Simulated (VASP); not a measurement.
# Al2O3 (Corundum): structure and properties in VASP, part 2 of 6

What structure and properties does LDA give Al2O3 (Corundum), and how near are they to the measured ones? The start is a cell from a database of measured crystal structures.

VASP 6.6.1; LDA; plane waves and PAW (Al, O).

So far, gap on the k-mesh (eV): step 2 (relaxing cell and atoms (LDA)) 6.40. The relaxed cell has a = 4.734, c = 12.903 Å (conventional setting).

## (3) Second relaxation

A relaxation keeps the plane waves of the cell it began with, so it is repeated from the new cell, on a basis made for it.

INCAR

```
SYSTEM = Al2O3
PREC = Accurate
ENCUT = 520
EDIFF = 1E-06
NELM = 100
ISMEAR = 0
SIGMA = 0.05
LREAL = .FALSE.
ALGO = Normal
GGA = CA
NBANDS = 34
LORBIT = 11
LWAVE = .FALSE.
LCHARG = .FALSE.
KPAR = 4
IBRION = 2
NSW = 60
ISIF = 3
EDIFFG = -0.01
```

POSCAR

```
Al2O3
1.0
    2.3670620061      1.3666238864      4.3008486417
   -2.3670620061      1.3666238864      4.3008486417
    0.0000000000     -2.7332477729      4.3008486417
Al O
4 6
Direct
    0.8519681835      0.8519681835      0.8519681835
    0.6480318165      0.6480318165      0.6480318165
    0.1480318165      0.1480318165      0.1480318165
    0.3519681835      0.3519681835      0.3519681835
    0.0557658886      0.7500000000      0.4442341114
    0.7500000000      0.4442341114      0.0557658886
    0.4442341114      0.0557658886      0.7500000000
    0.9442341114      0.2500000000      0.5557658886
    0.2500000000      0.5557658886      0.9442341114
    0.5557658886      0.9442341114      0.2500000000
```

KPOINTS

```
Automatic mesh
0
Gamma
6 6 6
0 0 0
```

PAW data sets: Al and O (LDA family, release 64).

Command:

```bash
$ mpirun -np 4 vasp_std
```

Output:

```text
[... set-up lines as in an earlier step ...]
 entering main loop
       N       E                     dE             d eps       ncg     rms          rms(c)
DAV:   1     0.219011602034E+03    0.21901E+03   -0.25632E+04  2176   0.135E+03
DAV:   2    -0.792902799301E+02   -0.29830E+03   -0.28784E+03  2768   0.292E+02
DAV:   3    -0.914841158607E+02   -0.12194E+02   -0.12150E+02  2806   0.605E+01
DAV:   4    -0.915735632502E+02   -0.89447E-01   -0.89389E-01  2728   0.597E+00
DAV:   5    -0.915744251215E+02   -0.86187E-03   -0.86160E-03  2726   0.583E-01    0.177E+01
DAV:   6    -0.832966394639E+02    0.82778E+01   -0.30163E+01  2664   0.292E+01    0.633E+00
DAV:   7    -0.831908014273E+02    0.10584E+00   -0.88204E-01  2670   0.465E+00    0.320E+00
DAV:   8    -0.831115228922E+02    0.79279E-01   -0.76383E-02  2696   0.207E+00    0.741E-01
DAV:   9    -0.831045449277E+02    0.69780E-02   -0.13443E-02  2800   0.612E-01    0.269E-01
DAV:  10    -0.831046068318E+02   -0.61904E-04   -0.47020E-04  2562   0.136E-01    0.642E-02
DAV:  11    -0.831045884725E+02    0.18359E-04   -0.12899E-04  2672   0.667E-02    0.261E-02
DAV:  12    -0.831045886107E+02   -0.13820E-06   -0.38660E-06  2660   0.133E-02
   1 F= -.83104589E+02 E0= -.83104589E+02  d E =-.831046E+02
 curvature:   0.00 expect dE= 0.000E+00 dE for cont linesearch  0.000E+00
 trial: gam= 0.00000 g(F)=  0.796E-05 g(S)=  0.131E-04 ort = 0.000E+00 (trialstep = 0.100E+01)
 search vector abs. value=  0.211E-04
 reached required accuracy - stopping structural energy minimisation
```

The job ended after 35 s (4 MPI ranks of AMD EPYC 7R43, shared host; peak memory 0.77 GiB).

From OUTCAR (step 3):

```text
  LATTYP: Found a trigonal (rhomboedric) cell.
 ALAT       =     5.0958750403
 COS(alpha) =     0.5684692727

 Found     32 irreducible k-points:

   ENCUT  =  520.0 eV  38.22 Ry    6.18 a.u.   9.47  9.47  9.47*2*pi/ulx,y,z

   NELECT =      48.0000    total number of electrons

 E-fermi :   6.3302

 k-point     1 :       0.0000    0.0000    0.0000
  band No.  band energies     occupation
    ...
     20       5.5123      2.00000
     21       5.5123      2.00000
     22       5.9914      2.00000
     23       5.9914      2.00000
     24       6.0325      2.00000
     25      12.4364      0.00000
     26      15.0986      0.00000
     27      16.7909      0.00000
     28      17.5560      0.00000
     29      17.5560      0.00000
    ...

 k-point     2 :       0.1667    0.0000    0.0000
  band No.  band energies     occupation
    ...
     20       5.1376      2.00000
     21       5.3148      2.00000
     22       5.6784      2.00000
     23       5.9496      2.00000
     24       5.9802      2.00000
     25      13.0520      0.00000
     26      15.6091      0.00000
     27      16.3643      0.00000
     28      17.1134      0.00000
     29      17.3006      0.00000
    ...

  Total        0.0353441      0.0353441      0.0147635      0.0000000     -0.0000000     -0.0000000
  in kB        0.6783647      0.6783647      0.2833574      0.0000000     -0.0000000     -0.0000000
  external PRESSURE =       0.5466956 kB  Pullay stress =       0.0000000 kB

  energy-cutoff  :      520.00
  volume of cell :       83.48
      direct lattice vectors                 reciprocal lattice vectors
     2.367062006  1.366623886  4.300848642     0.211232320  0.121955037  0.077504084
    -2.367062006  1.366623886  4.300848642    -0.211232320  0.121955037  0.077504084
     0.000000000 -2.733247773  4.300848642     0.000000000 -0.243910074  0.077504084

 POSITION                                       TOTAL-FORCE (eV/Angst)
 -----------------------------------------------------------------------------------
      0.00000     -0.00000     10.99256         0.000000     -0.000000      0.006411
      0.00000     -0.00000      8.36126         0.000000      0.000000     -0.006411
      0.00000     -0.00000      1.90999         0.000000      0.000000     -0.006411
      0.00000     -0.00000      4.54129         0.000000     -0.000000      0.006411
     -1.64330     -0.11302      5.37606         0.000166      0.000288     -0.000000
      0.72377      1.47965      5.37606         0.000166     -0.000288     -0.000000
      0.91953     -1.36662      5.37606        -0.000332      0.000000     -0.000000
      1.64330      0.11302      7.52649        -0.000166     -0.000288     -0.000000
     -0.72377     -1.47965      7.52649        -0.000166      0.000288     -0.000000
     -0.91953      1.36662      7.52649         0.000332      0.000000      0.000000
 -----------------------------------------------------------------------------------
    total drift:                               -0.000000      0.000000      0.000000

  FREE ENERGIE OF THE ION-ELECTRON SYSTEM (eV)
  ---------------------------------------------------
  free  energy   TOTEN  =       -83.1045886107 eV

  energy  without entropy=      -83.1045886107  energy(sigma->0) =      -83.10458861

 total charge
# of ion       s       p       d       tot
------------------------------------------
    1        0.321   0.425   0.000   0.746
    2        0.321   0.425   0.000   0.746
    3        0.321   0.425   0.000   0.746
    4        0.321   0.425   0.000   0.746
    5        1.537   3.637   0.000   5.173
    6        1.537   3.637   0.000   5.173
    7        1.537   3.637   0.000   5.173
    8        1.537   3.637   0.000   5.173
    9        1.537   3.637   0.000   5.173
   10        1.537   3.637   0.000   5.173
--------------------------------------------------
tot         10.504  23.519   0.000  34.023

[... 5 parts as in an earlier step ...]

[... 7 further parts left out ...]
```

CONTCAR:

```
Al2O3
   1.00000000000000
     2.3670620060999998    1.3666238864000000    4.3008486417000000
    -2.3670620060999998    1.3666238864000000    4.3008486417000000
     0.0000000000000000   -2.7332477729000000    4.3008486417000000
  Al              O
     4     6
Direct
     0.8519681834999986    0.8519681834999986    0.8519681834999986
     0.6480318165000014    0.6480318165000014    0.6480318165000014
     0.1480318165000014    0.1480318165000014    0.1480318165000014
     0.3519681834999986    0.3519681834999986    0.3519681834999986
     0.0557658885999999    0.7500000000000000    0.4442341114000001
     0.7500000000000000    0.4442341114000001    0.0557658885999999
     0.4442341114000001    0.0557658885999999    0.7500000000000000
     0.9442341114000001    0.2500000000000000    0.5557658885999999
     0.2500000000000000    0.5557658885999999    0.9442341114000001
     0.5557658885999999    0.9442341114000001    0.2500000000000000
```

Little changed from the start: no atom moved by 0.005 Å and no cell edge by 0.1 %.

This step gave:

| Property | Result |
| --- | --- |
| free energy (TOTEN) | -83.1046 eV |
| pressure | 0.05467 GPa |
| SCF cycles over all ionic steps | 12 |

It ends with a largest force of 0.006 eV/Å and a pressure of 0.05 GPa. The volume moved by under 0.01 %: the run met its threshold at the first step.

## (4) Single point with fields (LDA)

The relaxed cell gets a fresh self-consistent run, on a basis set for its own volume, to fix the density and to check the remaining stress.

Changes to INCAR since step 3:

```diff
@@ -13,7 +13,5 @@
 LWAVE = .FALSE.
-LCHARG = .FALSE.
-KPAR = 4
-IBRION = 2
-NSW = 60
-ISIF = 3
-EDIFFG = -0.01
+LCHARG = .TRUE.
+ISIF = 2
+LELF = .TRUE.
+LVHAR = .TRUE.
```

POSCAR is that of step 3.

KPOINTS is that of step 3.

Command:

```bash
$ mpirun -np 4 vasp_std
```

Output:

```text
[banner, memory and clock lines left out]
running    4 mpi-ranks, on    1 nodes
 distrk:  each k-point on    4 cores,    1 groups
 distr:  one band on    1 cores,    4 groups

 POSCAR found type information on POSCAR AlO
 POSCAR found :  2 types and      10 ions
 LDA part: xc-table for (Slater(with rela. corr.)+CA(PZ))
 , standard interpolation
|                                                                             |
|           W    W    AA    RRRRR   N    N  II  N    N   GGGG   !!!           |
|           W    W   A  A   R    R  NN   N  II  NN   N  G    G  !!!           |
|           W    W  A    A  R    R  N N  N  II  N N  N  G       !!!           |
|           W WW W  AAAAAA  RRRRR   N  N N  II  N  N N  G  GGG   !            |
|           WW  WW  A    A  R   R   N   NN  II  N   NN  G    G                |
|           W    W  A    A  R    R  N    N  II  N    N   GGGG   !!!           |
|                                                                             |
|     The number of bands has been changed from the values supplied in        |
|     The orbitals not found in the WAVECAR file will be initialized with     |
|     random numbers, which is usually adequate. For correlated               |
|     calculations, however, you should redo the groundstate calculation.     |
|     I found NBANDS = 34. Now, NBANDS = 36.                                  |
|                                                                             |

 POSCAR, INCAR and KPOINTS ok, starting setup
 FFT: planning ... GRIDC
 FFT: planning ... GRID_SOFT
 FFT: planning ... GRID
 WAVECAR not read
 entering main loop
       N       E                     dE             d eps       ncg     rms          rms(c)
DAV:   1     0.209065579189E+03    0.20907E+03   -0.25287E+04  2304   0.128E+03
DAV:   2    -0.795743742625E+02   -0.28864E+03   -0.28021E+03  2936   0.280E+02
DAV:   3    -0.914915194149E+02   -0.11917E+02   -0.11880E+02  2996   0.571E+01
DAV:   4    -0.915736860623E+02   -0.82167E-01   -0.82115E-01  2896   0.549E+00
DAV:   5    -0.915744279822E+02   -0.74192E-03   -0.74180E-03  2840   0.518E-01    0.177E+01
DAV:   6    -0.832938581134E+02    0.82806E+01   -0.27223E+01  2836   0.276E+01    0.631E+00
DAV:   7    -0.831920227820E+02    0.10184E+00   -0.89741E-01  2712   0.454E+00    0.322E+00
DAV:   8    -0.831119825643E+02    0.80040E-01   -0.83253E-02  2836   0.205E+00    0.746E-01
DAV:   9    -0.831045442299E+02    0.74383E-02   -0.13865E-02  2968   0.609E-01    0.269E-01
DAV:  10    -0.831046068505E+02   -0.62621E-04   -0.53848E-04  2604   0.136E-01    0.699E-02
DAV:  11    -0.831045885013E+02    0.18349E-04   -0.12670E-04  2808   0.649E-02    0.263E-02
DAV:  12    -0.831045886640E+02   -0.16270E-06   -0.36461E-06  2688   0.126E-02
   1 F= -.83104589E+02 E0= -.83104589E+02  d E =-.786484E-11
```

Elapsed: 43 s, on 4 MPI ranks; peak memory 0.45 GiB.

From OUTCAR (step 4):

```text
 Found     32 irreducible k-points:

   k-points           NKPTS =     32   k-points in BZ     NKDIM =     32   number of bands    NBANDS=     36

   NELECT =      48.0000    total number of electrons

 E-fermi :   6.2364

 k-point     2 :       0.1667    0.0000    0.0000
  band No.  band energies     occupation
    ...
     20       5.1376      2.00000
     21       5.3148      2.00000
     22       5.6784      2.00000
     23       5.9496      2.00000
     24       5.9802      2.00000
     25      13.0520      0.00000
     26      15.6091      0.00000
     27      16.3643      0.00000
     28      17.1135      0.00000
     29      17.3006      0.00000
    ...

 k-point     4 :       0.5000    0.0000    0.0000
  band No.  band energies     occupation
    ...
     20       4.6838      2.00000
     21       5.0931      2.00000
     22       5.0931      2.00000
     23       5.7481      2.00000
     24       5.7481      2.00000
     25      15.4784      0.00000
     26      15.4784      0.00000
     27      15.7556      0.00000
     28      15.7556      0.00000
     29      17.6406      0.00000
    ...

  Total        0.0338850      0.0338850      0.0131944      0.0000000     -0.0000000      0.0000000
  in kB        0.6503594      0.6503594      0.2532431      0.0000000     -0.0000000      0.0000000
  external PRESSURE =       0.5179873 kB  Pullay stress =       0.0000000 kB

 POSITION                                       TOTAL-FORCE (eV/Angst)
 -----------------------------------------------------------------------------------
      0.00000     -0.00000     10.99256         0.000000     -0.000000      0.006410
      0.00000     -0.00000      8.36126         0.000000      0.000000     -0.006410
      0.00000     -0.00000      1.90999         0.000000      0.000000     -0.006410
      0.00000     -0.00000      4.54129         0.000000     -0.000000      0.006410
     -1.64330     -0.11302      5.37606         0.000155      0.000268      0.000000
      0.72377      1.47965      5.37606         0.000155     -0.000268      0.000000
      0.91953     -1.36662      5.37606        -0.000310      0.000000      0.000000
      1.64330      0.11302      7.52649        -0.000155     -0.000268      0.000000
     -0.72377     -1.47965      7.52649        -0.000155      0.000268      0.000000
     -0.91953      1.36662      7.52649         0.000310      0.000000      0.000000
 -----------------------------------------------------------------------------------
    total drift:                               -0.000000      0.000000      0.000000

  FREE ENERGIE OF THE ION-ELECTRON SYSTEM (eV)
  ---------------------------------------------------
  free  energy   TOTEN  =       -83.1045886640 eV

  energy  without entropy=      -83.1045886640  energy(sigma->0) =      -83.10458866

[... 11 parts as in an earlier step ...]

[... 3 further parts left out ...]
```

This step gave:

```
SCF cycles   : 12
bands        : 36
Fermi energy : 6.236 eV
pressure     : 0.05180 GPa
```

Valence electrons inside each PAW sphere by angular momentum. Sphere charges, by row:

| atom | s (e) | p (e) | d (e) | tot (e) |
| --- | --- | --- | --- | --- |
| Al1 | 0.321 | 0.425 | 0 | 0.746 |
| Al2 | 0.321 | 0.425 | 0 | 0.746 |
| Al3 | 0.321 | 0.425 | 0 | 0.746 |
| Al4 | 0.321 | 0.425 | 0 | 0.746 |
| O5 | 1.537 | 3.637 | 0 | 5.173 |
| O6 | 1.537 | 3.637 | 0 | 5.173 |
| O7 | 1.537 | 3.637 | 0 | 5.173 |
| O8 | 1.537 | 3.637 | 0 | 5.173 |
| O9 | 1.537 | 3.637 | 0 | 5.173 |
| O10 | 1.537 | 3.637 | 0 | 5.173 |

Valence density in the ac plane of the conventional cell at fractional y = 0.000, with atoms of Al and O within 0.2 Å of it. It is the smooth field of the valence electrons, not physical close to the nuclei.

Ten even steps from '_' (0.0 e/Å³) to '@' (6.6 e/Å³), each cell a mean:
```
________......______________
______--%%%%==______________
______::****--______________
____________________________
__________________......____
________________--@@%%--____
________________::****::____
____________________________
________......______________
______--%%%%==______________
______::++**--______________
____________________________
________________......______
______________::**@@++..____
______________..++##==..____
____________________________
______..::..________________
____..**@@**..______________
____..==##==..______________
____________________________
________________..::..______
______________::**@@++..____
______________..++##==..____
____________________________
```
Columns run along a (4.7 Å), rows up along c (12.9 Å), edges of the conventional cell, whose origin can differ from the input's. Atoms in or near the plane, at fractional coordinates: Al at (0.00, 0.85), Al at (0.00, 0.65), Al at (0.00, 0.15), Al at (0.00, 0.35), O at (0.64, 0.42), O at (0.67, 0.08), O at (0.69, 0.75), O at (0.36, 0.58), O at (0.33, 0.92), O at (0.31, 0.25).

ELF in the ac plane of the conventional cell at fractional y = 0.000, with atoms of Al and O within 0.2 Å of it. It is the smooth field of the valence electrons, not physical close to the nuclei.

Ten even steps from '_' (0.01) to '@' (0.84), each cell a mean:
```
__..--**%%%%##--....________
__--%%@@####@@##::______....
__==%%@@%%%%@@##..____..____
____--++****++::..::::::..__
__............--**%%%%%%**..
......______::##@@####@@##::
......______::##@@%%%%@@##::
____....::::..::==**##**==..
__..++##%%%%##==........____
__==@@@@####@@##::____....__
__--##@@%%%%@@**..__________
____::==****++::::::..______
__________..::++%%%%##++::__
__....______==@@%%**@@@@**..
____..______==%%@@##@@@@##..
____::::::....==******==::__
__--##%%%%##++::..........__
..++@@%%**%%@@++..____......
..==@@@@##%%%%==______......
__::**####++--..::::....____
____......__::**%%%%##**--__
__....______++@@%%**@@@@##..
____________==%%%%%%@@%%++..
______....::::--****++--..__
```
Columns run along a (4.7 Å), rows up along c (12.9 Å), edges of the conventional cell, whose origin can differ from the input's. Atoms in or near the plane, at fractional coordinates: Al at (0.00, 0.85), Al at (0.00, 0.65), Al at (0.00, 0.15), Al at (0.00, 0.35), O at (0.64, 0.42), O at (0.67, 0.08), O at (0.69, 0.75), O at (0.36, 0.58), O at (0.33, 0.92), O at (0.31, 0.25).

Electrostatic potential energy in the ac plane of the conventional cell at fractional y = 0.000, with atoms of Al and O within 0.2 Å of it. With pseudopotentials it is smooth inside the atoms' cores, unlike the true potential.

Values in eV, 24 rows by 14 columns, each cell a mean:
```
  5   5   5   3  -5  -7  -1   1   2   4   5   6   5   5
 -5  -2   1 -17 -49 -50 -27   1   4   5   4   3   0  -4
-53 -34  -9 -13 -38 -40 -16   3   5   4   3  -3 -20 -46
-72 -60 -18  -2   1   1   3   4   4   4   1  -6 -39 -71
-41 -25  -6   1   4   4   4   3   1  -7  -8  -4 -14 -35
 -3  -1   2   4   5   4   4   2 -25 -49 -49 -23  -1  -2
 -8  -4   0   3   4   4   4   2 -16 -41 -40 -15  -3  -7
-58 -40 -10   0   3   4   4   4   3   1   0  -4 -23 -52
-72 -59 -17  -3  -6  -7   1   4   5   4   2  -6 -38 -70
-34 -20  -5 -19 -48 -49 -26   2   5   5   3  -1 -11 -29
  0   2   3  -9 -38 -41 -17   1   3   4   5   4   3   1
  5   6   6   5   2   0   1   1   2   4   5   6   6   5
  5   5   5   5   5   3   2   0  -4  -8   0   5   5   5
 -5  -2   2   4   5   4   3  -7 -44 -50 -38  -2   0  -4
-53 -34  -8   0   4   5   4  -2 -32 -41 -27  -5 -19 -46
-72 -60 -18  -1   3   4   4   4   2   1   0  -6 -38 -71
-41 -24  -6  -5  -9  -3   3   3   4   4   3  -1 -14 -35
 -3  -1  -6 -43 -49 -44  -6   3   4   5   4   3   1  -2
 -8  -4  -5 -31 -43 -32  -2   3   4   4   4   2  -2  -7
-58 -39 -10  -1   0   2   3   4   4   4   2  -3 -23 -52
-72 -59 -17  -1   3   4   4   3  -3  -8  -4  -6 -37 -70
-34 -20  -4   2   4   5   4  -6 -44 -50 -38  -6 -10 -29
  0   1   4   5   5   4   3  -4 -32 -42 -26   1   3   1
  5   6   6   6   4   3   2   1   1   1   4   5   6   5
```
Columns run along a (4.7 Å; values clipped at the 3rd and 97th percentile), rows up along c (12.9 Å), edges of the conventional cell, whose origin can differ from the input's. Atoms in or near the plane, at fractional coordinates: Al at (0.00, 0.85), Al at (0.00, 0.65), Al at (0.00, 0.15), Al at (0.00, 0.35), O at (0.64, 0.42), O at (0.67, 0.08), O at (0.69, 0.75), O at (0.36, 0.58), O at (0.33, 0.92), O at (0.31, 0.25).

In this run the pressure is 0.05 GPa, small enough to go on.

(Continued in part 3 of 6.)

[Lines on the potential files, build, host, timing and source positions are cut from VASP's logs without a mark.]

[Logs are printed without paths, hosts, clocks, repeated set-up lines and the standing remarks that a program may print on its own settings, such as how far it seeks lower states.]

[Hosts, paths, dates, database ids (printed as entryN), source tags and the programs' standing remarks are cut or masked in the printed files.]

[A measured line is paired with the nearest computed mode of its activity, which favours agreement.]

[In band tables of VASP the shares of atoms and orbitals are scaled to a sum of 1 inside the atoms' spheres.]
